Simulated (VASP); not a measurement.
# Zr3PdSe4 (P-43m) in VASP: further runs

One crystal, Zr3PdSe4, is run at these levels: PBE; tasks: relaxation of cell and atoms.

Everything below comes from runs of VASP 6.6.1. Logs are shortened: lines on timing, memory, paths and dates and some standing lists are left out, and cuts for length are marked.

### Step 1. Starting point

Symmetry: P-43m, No. 215, cubic system. Conventional cell: a = 5.733 Å, b = 5.733 Å, c = 5.733 Å, α = 90.00°, β = 90.00°, γ = 90.00°. Zr (site symmetry -42m) has 4 Se at 2.53 Å as nearest neighbours. Pd (site symmetry -43m) is surrounded by 4 Se at 2.35 Å. Se (site symmetry 3m) has 1 Pd at 2.35 Å and 3 Zr at 2.53 Å as nearest neighbours.

The cell was built by a generator and needn't be a form met in nature.

### Step 2. Relaxation of cell and atoms, PBE

File INCAR:

```
ALGO = Fast
EDIFF = 1E-4
EDIFFG = -0.08
ENCUT = 520
GGA = PE
IBRION = 2
ISIF = 3
ISMEAR = 0
LASPH = T
LCHARG = F
LREAL = F
LWAVE = F
NELM = 60
NSW = 24
PREC = Normal
SIGMA = 0.15
```

File KPOINTS:

```
k-points
0
Gamma
  3 3 3
```

File POSCAR:

```
Zr3PdSe4
1.0
    5.7331791600      0.0000000000      0.0000000000
    0.0000000000      5.7331791600      0.0000000000
    0.0000000000      0.0000000000      5.7331791600
Zr Pd Se
3 1 4
Direct
    0.0000000000      0.5000000000      0.5000000000
    0.5000000000      0.5000000000      0.0000000000
    0.5000000000      0.0000000000      0.5000000000
    0.0000000000      0.0000000000      0.0000000000
    0.7636086300      0.7636086300      0.2363913700
    0.7636086300      0.2363913700      0.7636086300
    0.2363913700      0.7636086300      0.7636086300
    0.2363913700      0.2363913700      0.2363913700
```

Potentials or basis: VASP PAW PBE potentials, release 64 (Zr_sv, Pd, Se).

Started as:

```bash
$ cat potpaw_PBE.64/Zr_sv/POTCAR potpaw_PBE.64/Pd/POTCAR potpaw_PBE.64/Se/POTCAR > POTCAR
$ mpirun -np 1 vasp_std > vasp.out
```

OUTCAR:

```text
EDIFF = 1E-4
   EDIFFG = -0.08
   ENCUT = 520
   GGA = PE
   IBRION = 2
   ISIF = 3
   ISMEAR = 0
   LASPH = T
   LREAL = F
   NELM = 60
   NSW = 24
   PREC = Normal

 ion  position               nearest neighbor table
   1  0.000  0.500  0.500-   5 2.53   6 2.53   7 2.53   8 2.53
   2  0.500  0.500  0.000-   5 2.53   6 2.53   7 2.53   8 2.53
   3  0.500  0.000  0.500-   5 2.53   6 2.53   7 2.53   8 2.53
   4  0.000  0.000  0.000-   5 2.35   6 2.35   7 2.35   8 2.35
   5  0.764  0.764  0.236-   4 2.35   2 2.53   3 2.53   1 2.53
   6  0.764  0.236  0.764-   4 2.35   2 2.53   3 2.53   1 2.53
   7  0.236  0.764  0.764-   4 2.35   2 2.53   3 2.53   1 2.53
   8  0.236  0.236  0.236-   4 2.35   2 2.53   3 2.53   1 2.53

  LATTYP: Found a simple cubic cell.
 ALAT       =     5.7331791600

  Lattice vectors:

 A1 = (   5.7331791600,   0.0000000000,   0.0000000000)
 A2 = (   0.0000000000,   5.7331791600,   0.0000000000)
 A3 = (   0.0000000000,   0.0000000000,   5.7331791600)

Analysis of symmetry for initial positions (statically):
=====================================================================
 Subroutine PRICEL returns:
 Original cell was already a primitive cell.

 Routine SETGRP: Setting up the symmetry group for a
 simple cubic supercell.

 Subroutine GETGRP returns: Found 24 space group operations
 (whereof 24 operations were pure point group operations)
 out of a pool of 48 trial point group operations.

The static configuration has the point symmetry T_d .

Analysis of symmetry for dynamics (positions and initial velocities):
=====================================================================
 Subroutine PRICEL returns:
 Original cell was already a primitive cell.

 Routine SETGRP: Setting up the symmetry group for a
 simple cubic supercell.

 Subroutine GETGRP returns: Found 24 space group operations
 (whereof 24 operations were pure point group operations)
 out of a pool of 48 trial point group operations.

The dynamic configuration has the point symmetry T_d .

 Subroutine INISYM returns: Found 24 space group operations
 (whereof 24 operations are pure point group operations),
 and found     1 'primitive' translations

----------------------------------------------------------------------------------------

                                     Primitive cell

  volume of cell :     188.4458

  direct lattice vectors                    reciprocal lattice vectors
     5.733179160  0.000000000  0.000000000     0.174423295  0.000000000  0.000000000
     0.000000000  5.733179160  0.000000000     0.000000000  0.174423295  0.000000000
     0.000000000  0.000000000  5.733179160     0.000000000  0.000000000  0.174423295

  length of vectors
[... 51 lines left out ...]
  0.000000  0.000000  0.000000      1.000000
  0.333333  0.000000  0.000000      6.000000
  0.333333  0.333333  0.000000     12.000000
  0.333333  0.333333  0.333333      8.000000
   k-points           NKPTS =      4   k-points in BZ     NKDIM =      4   number of bands    NBANDS=     42
   number of dos      NEDOS =    301   number of ions     NIONS =      8
   total plane-waves  NPLWV =  32768
   dimension x,y,z NGX =    32 NGY =   32 NGZ =   32
   dimension x,y,z NGXF=    64 NGYF=   64 NGZF=   64
   ions per type =               3   1   4
   NGX,Y,Z   is equivalent  to a cutoff of   9.28,  9.28,  9.28 a.u.
   NGXF,Y,Z  is equivalent  to a cutoff of  18.56, 18.56, 18.56 a.u.
 SYSTEM =  unknown system
   PREC   = normal    normal or accurate (medium, high low for compatibility)
   ISTART =      0    job   : 0-new  1-cont  2-samecut
   ICHARG =      2    charge: 1-file 2-atom 10-const
   ISPIN  =      1    spin polarized calculation?
   LNONCOLLINEAR =      F non collinear calculations
   LSORBIT =      F    spin-orbit coupling
   LASPH  =      T    aspherical Exc in radial PAW
   ENCUT  =  520.0 eV  38.22 Ry    6.18 a.u.  10.66 10.66 10.66*2*pi/ulx,y,z
   NELM   =     60;   NELMIN=  2; NELMDL= -5     # of ELM steps
   EDIFF  = 0.1E-03   stopping-criterion for ELM
   LREAL  =      F    real-space projection
   EDIFFG = -.8E-01   stopping-criterion for IOM
   NSW    =     24    number of steps for IOM
   IBRION =      2    ionic relax: 0-MD 1-quasi-New 2-CG
   NFREE  =      1    steps in history (QN), initial steepest desc. (CG)
   ISIF   =      3    stress and relaxation
   ISYM   =      2    0-nonsym 1-usesym 2-fastsym
   POTIM  = 0.5000    time-step for ionic-motion
   TEBEG  =    0.0;   TEEND  =   0.0 temperature during run
   PSTRESS=    0.0 pullay stress
   NELECT =      70.0000    total number of electrons
   NUPDOWN=      -1.0000    fix difference up-down
   EMIN   =  10.00;   EMAX   =-10.00  energy-range for DOS
   EFERMI =   0.00;   METHOD = LEGACY
   ISMEAR =     0;   SIGMA  =   0.15  broadening in eV -4-tet -1-fermi 0-gaus
   EFERMI_NEDOS =   21; number of points for ismear=-14 and -15
   IALGO  =     68    algorithm
   IMIX   =      4    mixing-type and parameters
     AMIX     =   0.40;   BMIX     =  1.00
     AMIX_MAG =   1.60;   BMIX_MAG =  1.00
  volume/ion in A,a.u.               =      23.56       158.96
  Fermi-wavevector in a.u.,A,eV,Ry     =   1.176825  2.223877 18.842951  1.384918
  Thomas-Fermi vector in A             =   2.313182
   LORBIT       =      0    0 simple, 1 ext, 2 COOP (PROOUT), +10 PAW based schemes
   GGA     = PE    functional components
   LHFCALC =     F    Hartree Fock is set to
   AEXX    =    0.0000 exact exchange contribution
   IVDW    =     0    specifies the selected vdW correction
   LEPSILON=     F    determine dielectric tensor
   LRPA    =     F    only Hartree local field effects (RPA)
 conjugate gradient relaxation of ions
 non-spin polarized calculation
 RMM-DIIS sequential band-by-band and
 Gauss-broadening in eV      SIGMA  =   0.15
  energy-cutoff  :      520.00
  volume of cell :      188.45
 maximum number of plane-waves:      5105
   NGX = 21   NGY = 21   NGZ = 21

--------------------------------------- Ionic step        1  -------------------------------------------

 number of electron      69.9999962 magnetization

 Free energy of the ion-electron system (eV)
  ---------------------------------------------------
  ext. energy  EPLUGINS =         0.00000000
  ---------------------------------------------------
  free energy    TOTEN  =       -49.03492382 eV

  energy without entropy =      -48.86797236  energy(sigma->0) =      -48.95144809

 E-fermi :   6.9127     XC(G=0): -10.0187

 val. band max:        6.7526333652   @ k =   0.0000   0.0000   0.0000
 cond. band min:       6.9175325727   @ k =   0.3333   0.0000   0.0000
 fundamental gap:      0.1648992075
 Fermi energy:         6.9126567450
[... 616 lines left out ...]
--------------------------------------- Ionic step        7  -------------------------------------------

 number of electron      69.9999963 magnetization

 Free energy of the ion-electron system (eV)
  ---------------------------------------------------
  ext. energy  EPLUGINS =         0.00000000
  ---------------------------------------------------
  free energy    TOTEN  =       -49.93730523 eV

  energy without entropy =      -49.77151476  energy(sigma->0) =      -49.85440999

 E-fermi :   5.7309     XC(G=0):  -9.4598

 val. band max:        5.7140431340   @ k =   0.3333   0.0000   0.0000
 cond. band min:       5.7532062196   @ k =   0.3333   0.0000   0.0000
 fundamental gap:      0.0391630856
 Fermi energy:         5.7309016029
[... 213 lines left out ...]
  FREE ENERGIE OF THE ION-ELECTRON SYSTEM (eV)
  ---------------------------------------------------
  free  energy   TOTEN  =       -49.9373052264 eV

  energy  without entropy=      -49.7715147621  energy(sigma->0) =      -49.85440999

 reached required accuracy - stopping structural energy minimisation
```

Run time: 1.8 min. Hardware: 1 thread of Intel Xeon Platinum 8488C (Sapphire Rapids), shared host; peak memory 0.21 GiB.

What came out:

```yaml
Free_energy: -49.9373 eV
Relaxed_volume: 26.61 Å³/atom
Relaxed_cell: a = 5.971 Å, b = 5.971 Å, c = 5.971 Å, α = 90.00°, β = 90.00°, γ = 90.00°
Space_group_after_relaxing_to_0.05_Å: P-43m (No. 215)
Energy_gained_by_relaxing: 112.8 meV/atom
Ionic_steps: 7
Pressure_after_relaxing: 0.3 GPa
Largest_force_after_relaxing: 0.015 eV/Å
Band_gap_on_the_k_mesh: none (metal or under the smearing width)
```

Forces on the atoms (eV/Å):
```
Zr   0.000  0.000  0.000
Zr   0.000  0.000  0.000
Zr   0.000  0.000  0.000
Pd   0.000  0.000  0.000
Se  -0.008 -0.008  0.008
Se  -0.008  0.008 -0.008
Se   0.008 -0.008 -0.008
Se   0.008  0.008  0.008
```

The path:
```tsv
step	energy change (eV)	largest force (eV/Å)	pressure (GPa)	volume (Å³)
1	0.0000	0.5676	12.10	188.45
2	-0.2261	0.4465	-6.86	241.25
3	-0.8716	0.4166	-0.31	214.26
4	-0.8719	0.4167	-0.18	213.73
5	-0.8716	0.4174	0.00	213.20
6	-0.8941	0.2170	0.18	213.04
7	-0.9024	0.0146	0.35	212.87
```

Final structure:
```xyz
8
Lattice="5.9709 0.0000 0.0000 0.0000 5.9709 0.0000 0.0000 0.0000 5.9709" Properties=species:S:1:pos:R:3 pbc="T T T"
Zr    0.0000    2.9854    2.9854
Zr    2.9854    2.9854    0.0000
Zr    2.9854    0.0000    2.9854
Pd    0.0000    0.0000    0.0000
Se    4.5293    4.5293    1.4416
Se    4.5293    1.4416    4.5293
Se    1.4416    4.5293    4.5293
Se    1.4416    1.4416    1.4416
```

Caveat: the k mesh is coarse (spacing up to 0.37 Å⁻¹), so the values aren't converged; the relaxation stopped at a loose force limit of 0.08 eV/Å, so its end isn't a converged minimum.

### Step 3. Relaxation of cell and atoms, PBE

This run uses another cell than the first one, of 24.96 Å³/atom, 1.059 times its volume.

INCAR is that of step 2.

KPOINTS is that of step 2.

File POSCAR:

```
Zr3PdSe4
1.0
   -3.6818713300      3.6818713300      3.6818713300
    3.6818713300     -3.6818713300      3.6818713300
    3.6818713300      3.6818713300     -3.6818713300
Zr Pd Se
3 1 4
Direct
    0.0000000000      0.5000000000      0.5000000000
    0.5000000000      0.0000000000      0.5000000000
    0.5000000000      0.5000000000      0.0000000000
    0.0000000000      0.0000000000      0.0000000000
    0.3421707700      0.0000000000      0.0000000000
    0.0000000000      0.3421707700      0.0000000000
    0.0000000000      0.0000000000      0.3421707700
    0.6578292300      0.6578292300      0.6578292300
```

Potentials or basis: VASP PAW PBE potentials, release 64 (Zr_sv, Pd, Se).

Started as:

```bash
$ cat potpaw_PBE.64/Zr_sv/POTCAR potpaw_PBE.64/Pd/POTCAR potpaw_PBE.64/Se/POTCAR > POTCAR
$ mpirun -np 1 vasp_std > vasp.out
```

Run time: 3.6 min. Hardware: 1 thread of Intel Xeon Platinum 8488C (Sapphire Rapids), shared host; peak memory 0.23 GiB.

Results (log left out):

```yaml
Free_energy: -52.3720 eV
Relaxed_volume: 18.96 Å³/atom
Relaxed_cell: a = 5.819 Å, b = 5.819 Å, c = 5.819 Å, α = 109.47°, β = 109.47°, γ = 109.47°
Space_group_after_relaxing_to_0.05_Å: I-43m (No. 217)
Energy_gained_by_relaxing: 876.3 meV/atom
Ionic_steps: 10
Pressure_after_relaxing: 0.0 GPa
Largest_force_after_relaxing: 0.017 eV/Å
Band_gap_on_the_k_mesh: none (metal or under the smearing width)
```

Forces in eV/Å, atoms in the order of the input:
```
Zr   0.000  0.000  0.000
Zr   0.000  0.000  0.000
Zr   0.000  0.000  0.000
Pd   0.000  0.000  0.000
Se  -0.010  0.010  0.010
Se   0.010 -0.010  0.010
Se   0.010  0.010 -0.010
Se  -0.010 -0.010 -0.010
```

Step by step:
| step | energy change (eV) | largest force (eV/Å) | pressure (GPa) | volume (Å³) |
| --- | --- | --- | --- | --- |
| 1 | 0.0000 | 6.3712 | -1.22 | 199.65 |
| 2 | -4.2659 | 1.0751 | -12.28 | 194.21 |
| 3 | -4.6385 | 0.3934 | -13.57 | 192.70 |
| 4 | -6.2065 | 0.8985 | 16.81 | 136.39 |
| 5 | -6.8662 | 0.7583 | 1.33 | 152.68 |
| 6 | -6.8664 | 0.7612 | 1.85 | 151.94 |
| 7 | -6.9763 | 0.3127 | 1.57 | 150.70 |
| 8 | -7.0007 | 0.0581 | 1.57 | 149.68 |
| 9 | -6.9932 | 0.0346 | -2.01 | 154.44 |
| 10 | -7.0103 | 0.0172 | 0.00 | 151.70 |

Final structure:
```yaml
crystal:
  lattice:
    - [-3.35980, 3.35980, 3.35980]
    - [3.35980, -3.35980, 3.35980]
    - [3.35980, 3.35980, -3.35980]
  atoms:
    - { symbol: Zr, position: [0.00000, 0.50000, 0.50000] }
    - { symbol: Zr, position: [0.50000, 0.00000, 0.50000] }
    - { symbol: Zr, position: [0.50000, 0.50000, 0.00000] }
    - { symbol: Pd, position: [0.00000, 0.00000, 0.00000] }
    - { symbol: Se, position: [0.44133, 0.00000, 0.00000] }
    - { symbol: Se, position: [0.00000, 0.44133, 0.00000] }
    - { symbol: Se, position: [0.00000, 0.00000, 0.44133] }
    - { symbol: Se, position: [0.55867, 0.55867, 0.55867] }
```

Levels at points of the mesh, in eV from the Fermi level:
| k point | band 32 | band 33 | band 34 | band 35 | band 36 | band 37 | band 38 | band 39 |
| --- | --- | --- | --- | --- | --- | --- | --- | --- |
| (0.00, 0.00, 0.00) | -1.82 | -1.82 | -1.38 | -1.38 | 0.01 | 0.01 | 0.01 | 0.27 |

Caveat: the k mesh is coarse (spacing up to 0.40 Å⁻¹), so the values aren't converged; the volume moved by over 15 % at a fixed basis, so the end points are rough; the relaxation stopped at a loose force limit of 0.08 eV/Å, so its end isn't a converged minimum.
